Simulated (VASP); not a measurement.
# Nb2W (P4/mmm) in VASP: further runs, part 3 of 3

VASP 6.6.1. The steps go on from the part before.

### 4 Single point, PBE

File INCAR:

```
SYSTEM = Nb2W
PREC = Accurate ; ENCUT = 520
EDIFF = 1E-7 ; ISMEAR = 0
SIGMA = 0.1 ; LREAL = .False.
LASPH = .True. ; NELM = 100
ALGO = Fast ; ISIF = 2
LWAVE = .False. ; LCHARG = .False.
GGA = PE ; NBANDS = 49
```

File KPOINTS:

```
Automatic mesh
0
Gamma
  12 12 4
  0 0 0
```

File POSCAR:

```
Nb2W
1.0
    3.0839304095      0.0000000000      0.0000000000
   -1.5419652048      2.6707620781      0.0000000000
    0.0000000000      0.0000000000     13.1407083380
Nb W
4 2
Direct
    0.3333333333      0.6666666667      0.5905982989
    0.6666666667      0.3333333333      0.0905982989
    0.3333333333      0.6666666667      0.9094017011
    0.6666666667      0.3333333333      0.4094017011
    0.3333333333      0.6666666667      0.2500000000
    0.6666666667      0.3333333333      0.7500000000
```

Potentials or basis: VASP PAW PBE potentials, release 64 (Nb_sv, W_sv).

On the command line:

```
$ cat potpaw_PBE.64/Nb_sv/POTCAR potpaw_PBE.64/W_sv/POTCAR > POTCAR
$ mpirun -np 1 vasp_std > vasp.out
```

OUTCAR:

```text
SYSTEM = Nb2W
   PREC = Accurate
   ENCUT = 520
   EDIFF = 1E-7
   ISMEAR = 0
   LREAL = .False.
   LASPH = .True.
   NELM = 100
   ISIF = 2
   GGA = PE

 ion  position               nearest neighbor table
   1  0.333  0.667  0.591-   6 2.75   6 2.75   6 2.75   4 2.97   4 2.97   4 2.97
   2  0.667  0.333  0.091-   5 2.75   5 2.75   5 2.75   3 2.97   3 2.97   3 2.97
   3  0.333  0.667  0.909-   6 2.75   6 2.75   6 2.75   2 2.97   2 2.97   2 2.97
   4  0.667  0.333  0.409-   5 2.75   5 2.75   5 2.75   1 2.97   1 2.97   1 2.97
   5  0.333  0.667  0.250-   2 2.75   4 2.75   2 2.75   4 2.75   2 2.75   4 2.75
   6  0.667  0.333  0.750-   1 2.75   3 2.75   1 2.75   3 2.75   1 2.75   3 2.75

  LATTYP: Found a hexagonal cell.
 ALAT       =     3.0839304095
 C/A-ratio  =     4.2610262208

  Lattice vectors:

 A1 = (   3.0839304095,   0.0000000000,   0.0000000000)
 A2 = (  -1.5419652048,   2.6707620781,   0.0000000000)
 A3 = (   0.0000000000,   0.0000000000,  13.1407083380)

Analysis of symmetry for initial positions (statically):
=====================================================================
 Subroutine PRICEL returns:
 Original cell was already a primitive cell.

 Routine SETGRP: Setting up the symmetry group for a
 hexagonal supercell.

 Subroutine GETGRP returns: Found 24 space group operations
 (whereof 12 operations were pure point group operations)
 out of a pool of 24 trial point group operations.

The static configuration has the point symmetry D_3d.
 The point group associated with its full space group is D_6h.

Analysis of symmetry for dynamics (positions and initial velocities):
=====================================================================
 Subroutine PRICEL returns:
 Original cell was already a primitive cell.

 Routine SETGRP: Setting up the symmetry group for a
 hexagonal supercell.

 Subroutine GETGRP returns: Found 24 space group operations
 (whereof 12 operations were pure point group operations)
 out of a pool of 24 trial point group operations.

The dynamic configuration has the point symmetry D_3d.
 The point group associated with its full space group is D_6h.

 Subroutine INISYM returns: Found 24 space group operations
 (whereof 12 operations are pure point group operations),
 and found     1 'primitive' translations

----------------------------------------------------------------------------------------

                                     Primitive cell

  volume of cell :     108.2327

  direct lattice vectors                    reciprocal lattice vectors
     3.083930410  0.000000000  0.000000000     0.324261532  0.187212483  0.000000000
    -1.541965205  2.670762078  0.000000000     0.000000000  0.374424966  0.000000000
     0.000000000  0.000000000 13.140708338     0.000000000  0.000000000  0.076099398

  length of vectors
     3.083930410  3.083930409 13.140708338     0.374424966  0.374424966  0.076099398

  position of ions in fractional coordinates (direct lattice)
     0.333333333  0.666666667  0.590598299
     0.666666667  0.333333333  0.090598299
     0.333333333  0.666666667  0.909401701
     0.666666667  0.333333333  0.409401701
     0.333333333  0.666666667  0.250000000
     0.666666667  0.333333333  0.750000000
[... 32 lines left out ...]
 ===========================================

 Found     57 irreducible k-points:

 Following reciprocal coordinates:
            Coordinates               Weight
  0.000000  0.000000  0.000000      1.000000
  0.083333 -0.000000  0.000000      6.000000
  0.166667 -0.000000  0.000000      6.000000
  0.250000 -0.000000  0.000000      6.000000
  0.333333 -0.000000  0.000000      6.000000
  0.416667 -0.000000  0.000000      6.000000
[... 16 lines left out ...]
  0.250000 -0.000000  0.250000     12.000000
  0.333333 -0.000000  0.250000     12.000000
 [... further k-points ...]
   k-points           NKPTS =     57   k-points in BZ     NKDIM =     57   number of bands    NBANDS=     49
   number of dos      NEDOS =    301   number of ions     NIONS =      6
   total plane-waves  NPLWV =  56448
   dimension x,y,z NGX =    24 NGY =   24 NGZ =   98
   dimension x,y,z NGXF=    48 NGYF=   48 NGZF=  196
   ions per type =               4   2
   NGX,Y,Z   is equivalent  to a cutoff of  12.94, 12.94, 12.40 a.u.
   NGXF,Y,Z  is equivalent  to a cutoff of  25.88, 25.88, 24.80 a.u.
 SYSTEM =  Nb2W
   PREC   = accura    normal or accurate (medium, high low for compatibility)
   ISTART =      0    job   : 0-new  1-cont  2-samecut
   ICHARG =      2    charge: 1-file 2-atom 10-const
   ISPIN  =      1    spin polarized calculation?
   LNONCOLLINEAR =      F non collinear calculations
   LSORBIT =      F    spin-orbit coupling
   LASPH  =      T    aspherical Exc in radial PAW
   ENCUT  =  520.0 eV  38.22 Ry    6.18 a.u.   5.73  5.73 24.43*2*pi/ulx,y,z
   NELM   =    100;   NELMIN=  2; NELMDL= -5     # of ELM steps
   EDIFF  = 0.1E-06   stopping-criterion for ELM
   LREAL  =      F    real-space projection
   EDIFFG = 0.1E-05   stopping-criterion for IOM
   NSW    =      0    number of steps for IOM
   IBRION =     -1    ionic relax: 0-MD 1-quasi-New 2-CG
   NFREE  =      0    steps in history (QN), initial steepest desc. (CG)
   ISIF   =      2    stress and relaxation
   ISYM   =      2    0-nonsym 1-usesym 2-fastsym
   POTIM  = 0.5000    time-step for ionic-motion
   TEBEG  =    0.0;   TEEND  =   0.0 temperature during run
   PSTRESS=    0.0 pullay stress
   NELECT =      80.0000    total number of electrons
   NUPDOWN=      -1.0000    fix difference up-down
   EMIN   =  10.00;   EMAX   =-10.00  energy-range for DOS
   EFERMI =   0.00;   METHOD = LEGACY
   ISMEAR =     0;   SIGMA  =   0.10  broadening in eV -4-tet -1-fermi 0-gaus
   EFERMI_NEDOS =   21; number of points for ismear=-14 and -15
   IALGO  =     68    algorithm
   IMIX   =      4    mixing-type and parameters
     AMIX     =   0.40;   BMIX     =  1.00
     AMIX_MAG =   1.60;   BMIX_MAG =  1.00
  volume/ion in A,a.u.               =      18.04       121.73
  Fermi-wavevector in a.u.,A,eV,Ry     =   1.480194  2.797161 29.810015  2.190974
  Thomas-Fermi vector in A             =   2.594258
   LORBIT       =      0    0 simple, 1 ext, 2 COOP (PROOUT), +10 PAW based schemes
   GGA     = PE    functional components
   LHFCALC =     F    Hartree Fock is set to
   AEXX    =    0.0000 exact exchange contribution
   IVDW    =     0    specifies the selected vdW correction
   LEPSILON=     F    determine dielectric tensor
   LRPA    =     F    only Hartree local field effects (RPA)
 non-spin polarized calculation
 RMM-DIIS sequential band-by-band and
 Gauss-broadening in eV      SIGMA  =   0.10
  energy-cutoff  :      520.00
  volume of cell :      108.23
 maximum number of plane-waves:      2940
 NGX is ok and might be reduce to    24
   NGX = 11   NGY = 11   NGZ = 49

 number of electron      80.0000005 magnetization

 Free energy of the ion-electron system (eV)
  ---------------------------------------------------
  ext. energy  EPLUGINS =         0.00000000
  ---------------------------------------------------
  free energy    TOTEN  =       -63.82805004 eV

  energy without entropy =      -63.79544025  energy(sigma->0) =      -63.81174514

 E-fermi :  10.7956     XC(G=0): -12.5913

 val. band max:       10.7944178976   @ k =   0.2500   0.0833   0.0000
 cond. band min:      10.8090018597   @ k =   0.0833  -0.0000   0.0000
 fundamental gap:      0.0145839621
 Fermi energy:        10.7956005617

 k-point     1 :       0.0000    0.0000    0.0000
  band No.  band energies     occupation
      1     -62.7350      2.00000
      2     -62.7350      2.00000
      3     -43.8226      2.00000
      4     -43.8199      2.00000
      5     -43.7224      2.00000
      6     -43.7197      2.00000
[... 1237 lines left out ...]
     48      13.3433      0.00000
     49      14.0445      0.00000

 [... further k-points ...]
[... 5 lines left out ...]
  --------------------------------------------------------------------------------------
  -------------------------------------------------------------------------------------
  Total       -0.0648668     -0.0648668     -0.0000854      0.0000000      0.0000000      0.0000000
  in kB       -0.9602285     -0.9602285     -0.0012648      0.0000000      0.0000000      0.0000000
  external PRESSURE =      -0.6405739 kB  Pullay stress =       0.0000000 kB

 VOLUME and BASIS-vectors are now :
 -----------------------------------------------------------------------------
  energy-cutoff  :      520.00
  volume of cell :      108.23
      direct lattice vectors                 reciprocal lattice vectors
     3.083930410  0.000000000  0.000000000     0.324261532  0.187212483  0.000000000
    -1.541965205  2.670762078  0.000000000     0.000000000  0.374424966  0.000000000
     0.000000000  0.000000000 13.140708338     0.000000000  0.000000000  0.076099398

 POSITION                                       TOTAL-FORCE (eV/Angst)
 -----------------------------------------------------------------------------------
     -0.00000      1.78051      7.76088        -0.000000      0.000000     -0.021484
      1.54197      0.89025      1.19053         0.000000     -0.000000     -0.021484
     -0.00000      1.78051     11.95018        -0.000000      0.000000      0.021484
      1.54197      0.89025      5.37983         0.000000     -0.000000      0.021484
     -0.00000      1.78051      3.28518         0.000000     -0.000000      0.000000
      1.54197      0.89025      9.85553        -0.000000     -0.000000      0.000000
 -----------------------------------------------------------------------------------
    total drift:                               -0.000001      0.000000     -0.000000

  FREE ENERGIE OF THE ION-ELECTRON SYSTEM (eV)
  ---------------------------------------------------
  free  energy   TOTEN  =       -63.8280500392 eV

  energy  without entropy=      -63.7954402484  energy(sigma->0) =      -63.81174514
```

stdout:

```text
POSCAR found type information on POSCAR NbW
 POSCAR found :  2 types and       6 ions
[... 59 lines left out ...]
 num prob  num prob  num prob WARNING in EDDRMM: call to ZHEGV failed, returncode =   8  4     25
 num prob  num prob  num prob  num prob  num prob  num prob WARNING in EDDRMM: call to ZHEGV failed, returncode =   8  4     38
 num prob  num prob  num prob  num prob  num prob  num prob  num prob  num prob  num prob  num prob  num prob  num prob  num prob  num prob  num prob  num prob  num prob  num prob  num prob  num prob  num prob  num prob  num prob  num prob  num prob  num prob  num prob  num prob  num prob  num prob  num prob  num prob  num prob  num prob  num prob  num prob  num prob  num prob  num prob  num prob  num prob  num prob  num prob  num prob  num prob  num prob  num prob  num
```

It took 19 min on 1 thread of AMD EPYC 7R13 (Zen 3), shared host; peak memory 0.35 GiB.

Results:

```
Free energy            : -63.8281 eV
Pressure               : -0.1 GPa
Largest force          : 0.021 eV/Å
Band gap on the k mesh : none (metal or under the smearing width)
```

Forces in eV/Å, atoms in the order of the input:
```
Nb   0.000  0.000 -0.021
Nb   0.000  0.000 -0.021
Nb   0.000  0.000  0.021
Nb   0.000  0.000  0.021
W    0.000  0.000  0.000
W    0.000  0.000  0.000
```

Stress tensor (GPa, compression positive):
```
-0.10  0.00  0.00
 0.00 -0.10  0.00
 0.00  0.00  0.00
```

Levels at points of the mesh, in eV from the Fermi level:
```tsv
k point	band 38	band 39	band 40	band 41	band 42	band 43
(0.00, 0.00, 0.00)	-0.48	-0.14	0.07	0.07	0.08	0.76
(0.50, 0.00, 0.00)	-0.60	0.34	0.79	0.81	1.10	1.56
(0.00, 0.00, 0.50)	-0.78	-0.21	-0.21	0.47	0.47	0.47
(0.50, 0.00, 0.50)	-1.01	1.19	1.19	1.23	1.23	1.38
```

### 5 The runs side by side

| task | cell | k mesh | cutoff (eV) | mesh quality | gap on the mesh (eV) | pressure (GPa) |
| --- | --- | --- | --- | --- | --- | --- |
| single point | P4/mmm, 20.53 Å³/atom | 4 × 4 × 6 | 520 | not flagged | none | 0.0 |
| relaxation of cell and atoms | relaxed | 4 × 4 × 6 | 600 | coarse | none | 0.0 |
| single point | P6_3/mmc, 18.04 Å³/atom | 12 × 12 × 4 | 520 | not flagged | none | -0.1 |

Alike in all rows: level PBE; potentials or basis VASP PAW PBE potentials, release 64 (Nb_sv, W_sv); no spin polarisation; smearing gaussian 0.1 eV.

Caveats: some runs use coarse meshes; the volume moved by over 15 % at a fixed basis, so the end points are rough (some runs).

Absolute energies hang on the potentials; compare differences alone.
